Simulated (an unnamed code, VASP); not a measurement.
# RbRuCl3 in two plane-wave programs, part 2 of 2

Wanted: the spread between two codes on one cell, functional and k mesh. The cell is generated by rule, not measured, and may not be a known phase. The cell is taken from a series of runs on this material, whose earlier steps may have relaxed, scaled, displaced or heated it; both programs get it as it stands.

VASP 6.6.1 and the unnamed code.

So far: Set-up; VASP: relaxation of cell and atoms, LDA.

The structure was built from a prototype and need not be the compound's stable phase.

## Step 3: unnamed code: relaxation of cell and atoms, LDA

Level of this step: the unnamed code beside VASP: Kohn-Sham DFT, plane waves, LDA (unnamed code).

The unnamed code runs on its default PAW (the set named soft_2) files.

The same cell, functional (in two slightly different forms), mesh and smearing now go to the unnamed code, which takes its cutoff from its data sets.

The input, input.yaml:

```yaml
crystal:
  lattice:
    - [5.3658, 0.0, 0.0]
    - [0.0, 5.3658, 0.0]
    - [0.0, 0.0, 5.3658]
  atoms:
    - { symbol: Rb, position: [0.0, 0.0, 0.0] }
    - { symbol: Ru, position: [0.5, 0.5, 0.5] }
    - { symbol: Cl, position: [0.5, 0.5, 0.0] }
    - { symbol: Cl, position: [0.5, 0.0, 0.5] }
    - { symbol: Cl, position: [0.0, 0.5, 0.5] }
kpoints:
  mp_grid: { grid: [4, 4, 4] }
hamiltonian:
  xc: lda
scf:
  occupations: { method: fermi_dirac, width: 0.02 }
relax:
  f_tol: 0.01
  max_steps: 80
  cell: {}
```

Run with:

```sh
> dft run input.yaml --threads 4 --pin off --max-ram 9216MiB --backend cpu --events-out ev --progress --plain --runs-dir out
```

Numbers of over 12 decimals in the logs are rounded to 6 here.

The log of the run:

```text
Engine: dft, aarch64-unknown-linux-gnu
Pseudopotentials: kind: paw
Pseudopotential: Rb, paw, valence charge 9, recommended cutoff 420 eV (normal), Rb.paw
Pseudopotential: Ru, paw, valence charge 16, recommended cutoff 420 eV (normal), Ru.paw
Pseudopotential: Cl, paw, valence charge 7, recommended cutoff 420 eV (normal), Cl.paw
Functional definition: SPW92
  exchange = slater_x
  correlation = pw_c
Crystal: 5 atoms, lattice volume = 154.491 Å³
Basis set: ecut = 420 eV, 2969 PW (Γ)
Bands: 28, of which v1, the nominal top of the filled ones, is band 23 counted from 1 (22 counted from 0)
Symmetry: 48 space group operations
Space group: Pm-3m (ITA 221), of the structure as read, at distance tolerance 5.4e-5 Å
k-points: 10 of 64
Non-local potential: Rb, projectors of the file, l = 0: 3, l = 1: 2, l = 2: 2
Non-local potential: Ru, projectors of the file, l = 0: 3, l = 1: 2, l = 2: 2, l = 3: 1
Non-local potential: Cl, projectors of the file, l = 0: 2, l = 1: 2, l = 2: 2
PAW form: soft (Blöchl's): semilocal exchange-correlation on the pseudo side does not see the compensation charge
PAW frozen core: Rb, regenerated for the run's functional, and the local potential with it (the file was generated under x = pbe(κ = 0.804, μ = 0.219515), c = pbe(β = 0.066725))
PAW frozen core: Ru, regenerated for the run's functional, and the local potential with it (the file was generated under x = pbe(κ = 0.804, μ = 0.219515), c = pbe(β = 0.066725))
PAW frozen core: Cl, regenerated for the run's functional, and the local potential with it (the file was generated under x = pbe(κ = 0.804, μ = 0.219515), c = pbe(β = 0.066725))
PAW one-centre angular grid: Rb, 110 points (default); XC on 64 Gauss nodes
PAW one-centre angular grid: Ru, 590 points (default); XC on 64 Gauss nodes
PAW one-centre angular grid: Cl, 110 points (default); XC on 64 Gauss nodes
Initial density: superposition of atomic densities (neutral atoms: chi_scale 0, normalization atom), corrected by the library's trained network
Initial wavefunctions: pseudopotential atomic-orbital guess
Functional: x = slater, c = lda
SCF iter   1: F=—  HF=-12063.619517 eV  |F-HF|=—  |Δ(HF+E_count)|=         —  Δρ=1.43e-2  dr2=9.95e-2  ethr=1.77e-3  ⟨swp⟩=7.1  Hψ=1229  notcnv=0
preconditioner: auto → LDOS  [metal: Δε(μ)=0.017 eV  Ē_g=9.112 eV  σ=0.020 eV  W_gap=0.21  n_scr=26 (ndim 8)  ℏωp=17.9 eV  f_vac=0.074  D(μ)=17.99/eV (n_scr^D=250)  β→1.0]
SCF iter   2: F=—  HF=-12063.592000 eV  |F-HF|=—  |Δ(HF+E_count)|=   2.75e-2  Δρ=2.26e-3  dr2=3.96e-3  ethr=2.16e-4  ⟨swp⟩=2.9  Hψ=593  notcnv=0  defer=3
SCF iter   3: F=—  HF=-12063.591501 eV  |F-HF|=—  |Δ(HF+E_count)|=   4.99e-4  Δρ=5.45e-4  dr2=5.80e-4  ethr=8.60e-6  ⟨swp⟩=2.5  Hψ=515  notcnv=0  defer=4
SCF iter   4: F=—  HF=-12063.591379 eV  |F-HF|=—  |Δ(HF+E_count)|=   1.22e-4  Δρ=3.16e-4  dr2=8.61e-5  ethr=1.26e-6  ⟨swp⟩=2.0  Hψ=453  notcnv=0  defer=4
SCF iter   5: F=—  HF=-12063.591372 eV  |F-HF|=—  |Δ(HF+E_count)|=   7.49e-6  Δρ=1.16e-4  dr2=3.57e-5  ethr=1.87e-7  ⟨swp⟩=1.1  Hψ=277  notcnv=0  defer=4
SCF iter   6: F=—  HF=-12063.591369 eV  |F-HF|=—  |Δ(HF+E_count)|=   2.76e-6  Δρ=7.94e-5  dr2=2.13e-5  ethr=7.76e-8  ⟨swp⟩=1.0  Hψ=276  notcnv=0  defer=4
SCF iter   7: F=—  HF=-12063.591365 eV  |F-HF|=—  |Δ(HF+E_count)|=   3.68e-6  Δρ=4.49e-5  dr2=4.85e-6  ethr=4.62e-8  ⟨swp⟩=1.3  Hψ=281  notcnv=0  defer=4
SCF iter   8: F=-12063.591364 eV  HF=-12063.591364 eV  |F-HF|=7.38e-9  |Δ(HF+E_count)|=   7.73e-7  Δρ=4.78e-6  dr2=2.61e-8  ethr=2.17e-10  ⟨swp⟩=3.9  Hψ=1170  notcnv=0
SCF 1 converged in 8 iterations: F = -12063.591364 eV  dr2 = 2.61e-8
  greatest PAW one-centre occupation: 1.000 electrons in one spin orbital (limit 2), on the Ru atom at site 1 (counted from 0), in its partial waves of l = 0
relax step   1: F+E_penalty+E_count = -12063.59136449 eV  Δ(F+E_penalty+E_count) = +0.000e0 eV  max|allowed force component| = 1.496e-29 eV/Å  Δτ_max = 0.0000 Å  P = -9.966 GPa  Ω = 154.491 Å³  (8 SCF iters, dr2 threshold 1.00e-7 eV, accepted)
[...]
relax step   3: F+E_penalty+E_count = -12065.63244598 eV  Δ(F+E_penalty+E_count) = -7.710e-1 eV  max|allowed force component| = 9.440e-30 eV/Å  Δτ_max = 0.0000 Å  P = -3.250 GPa  Ω = 113.565 Å³  energy of the carried Pulay correction = +1.147e-3 eV  (7 SCF iters, dr2 threshold 5.00e-7 eV, accepted)
[...]
relax step   4: F+E_penalty+E_count = -12065.67696930 eV  Δ(F+E_penalty+E_count) = -4.452e-2 eV  max|allowed force component| = 5.167e-30 eV/Å  Δτ_max = 0.0000 Å  P = +2.215 GPa  Ω = 104.181 Å³  energy of the carried Pulay correction = +1.461e-3 eV  (7 SCF iters, dr2 threshold 5.00e-7 eV, accepted)
[...]
relax step   5: F+E_penalty+E_count = -12065.69853931 eV  Δ(F+E_penalty+E_count) = -2.157e-2 eV  max|allowed force component| = 7.231e-30 eV/Å  Δτ_max = 0.0000 Å  P = -0.011 GPa  Ω = 107.432 Å³  energy of the carried Pulay correction = +1.349e-3 eV  (6 SCF iters, dr2 threshold 5.00e-7 eV, accepted)
[...]
relax step   6: F+E_penalty+E_count = -12065.69665101 eV  Δ(F+E_penalty+E_count) = +1.888e-3 eV  max|allowed force component| = 9.808e-30 eV/Å  Δτ_max = 0.0000 Å  P = -0.007 GPa  Ω = 107.432 Å³  stress off target by 7.00e-3 GPa  SCF on the basis re-selected at this cell (its energy is not comparable with the rows above)  (7 SCF iters)
basis re-selected at this cell: Δ(F+E_penalty+E_count) = +1.888e-3 eV, ΔP = +0.004 GPa vs the last step (what re-selecting the basis moved, of the pressure what is left beyond the Pulay correction that the steps carried, after the strain that the cell walked since its last selection, with what the two solves' SCF thresholds leave and, on support functions, any second-order correction that the steps lacked; it is no measure of the basis error at this ecutwfc). The dense FFT grid was sized anew with the basis: this SCF ran on 32×32×32 points, the steps before it on 36×36×36, so part of this shift can come from that change (see relax.cell in the input reference). [rest of the remark cut]
SCF converged after 7 iterations
Free energy (F): -12065.696651 eV
Harris-Foulkes:  -12065.696651 eV  (|F-HF|=1.27e-11)
Internal energy: -12065.682473 eV  (E = F + TS)
E sigma→0 (E₀):  -12065.689562 eV
Entropy (-TS):   -0.014178 eV (-2.836 meV/atom)
Fermi energy:    7.865448 eV
--- Per-component energies (eV) ---
  E_band       = -329.687534
  E_kinetic    = 1196.700698
  E_local      = -3626.118668  (includes V_loc(G=0)·N_el)
  E_nonlocal   = 621.726196
  E_hartree    = 1239.969541
  E_xc         = -636.659145
  E_vxc        = -740.092253  (∫ρ·V_xc dr)
  E_paw        = -7742.594539  (= ΣΔE_a)
  E_vpaw       = -261.842493  (= ΣTr[D̂ρ^β])
  E_aug_tail   = 0.000073  (compensation charges beyond the density's cutoff)
  E_ewald      = -3120.121048
  E_core_change = 1.414419  (= ΣΔE_core)
  E_smearing   = -0.014178  (= −TS)
  E_closure    = 0.000000  (closes the sum)
  Σ components = -12065.696651   (vs F -12065.696651, Δ=0.00e0)
--- Forces (eV/Å), atoms counted from 1 ---
  atom   1  Rb    -0.00000000    -0.00000000    -0.00000000
  atom   2  Ru     0.00000000    -0.00000000     0.00000000
  atom   3  Cl     0.00000000     0.00000000     0.00000000
  atom   4  Cl    -0.00000000    -0.00000000     0.00000000
  atom   5  Cl     0.00000000     0.00000000     0.00000000
  max |Σ_I F_I| component: 1.41e-29 eV/Å
--- Stress (GPa, compression-positive) ---
       -0.006996       0.000000       0.000000
        0.000000      -0.006996       0.000000
        0.000000       0.000000      -0.006996
  P = ⅓ Tr σ = -0.0070 GPa (-0.070 kbar)
--- Relaxed structure (5 steps of the walk, 5 accepted, 1 SCFs on fresh bases) ---
  F+E_penalty+E_count = -12065.69665101 eV   max|allowed force component| = 9.808e-30 eV/Å   (the final SCF, on the basis selected at the relaxed cell)
  cell:  # Å, volume = 107.4324 Å³
    - [4.753846, 0, 0]
    - [0, 4.753846, 0]
    - [0, 0, 4.753846]
  atoms:
    - { symbol: Rb, position: [0, 0, 0] }
    - { symbol: Ru, position: [0.5, 0.5, 0.5] }
    - { symbol: Cl, position: [0.5, 0.5, 0] }
    - { symbol: Cl, position: [0.5, 0, 0.5] }
    - { symbol: Cl, position: [0, 0.5, 0.5] }
```

The job ended after 3.5 s (4 threads of Arm Neoverse V2, shared host; peak memory 0.43 GiB).

## Step 4: Side by side

Known differences besides the potentials themselves: the two LDA forms differ slightly; the data sets hold 46 valence electrons in the unnamed code (on its default PAW (the set named soft_2) files) and 44 in VASP; the cutoff is 420 eV in the unnamed code and 600 eV in VASP; VASP's log shows a relativistic correction to its local exchange, the unnamed code's none; the unnamed code adds a Pulay correction to the stress that steers its cell, VASP none. Total energies have different zeros and are not compared.

Compared:

```
                                         quantity  unnamed   VASP  difference
                                      volume (Å³)  107.43  107.69     -0.24 %
edge a after relaxation, in the typed setting (Å)   4.754   4.758     -0.08 %
```

## Step 5: Summary of results

```yaml
difference_in_volume_relaxation_of_cell_and_atoms_lda: -0.24 %
```

The difference in volume is -0.24 % (relaxation of cell and atoms, LDA), within the 1.2 % picked in this series as the mark of a large difference, as far as the stopping tolerances let one tell. The data sets hold unlike numbers of valence electrons (46 in the unnamed code and 44 in VASP), so part of the differences may come from the potentials. Such differences can come from data sets, numerical settings and the points named under the comparisons, not from the functional's error against experiment.

[Lines on the potential files, build, host, timing and source positions are cut from VASP's logs without a mark.]

[Logs are printed without paths, hosts, clocks, repeated set-up lines and the standing remarks that a program may print on its own settings, such as how far it seeks lower states.]

[Hosts, paths, dates, database ids (printed as entryN), source tags and the programs' standing remarks are cut or masked in the printed files.]

[VASP runs that did not converge can be left out without a line of their own.]
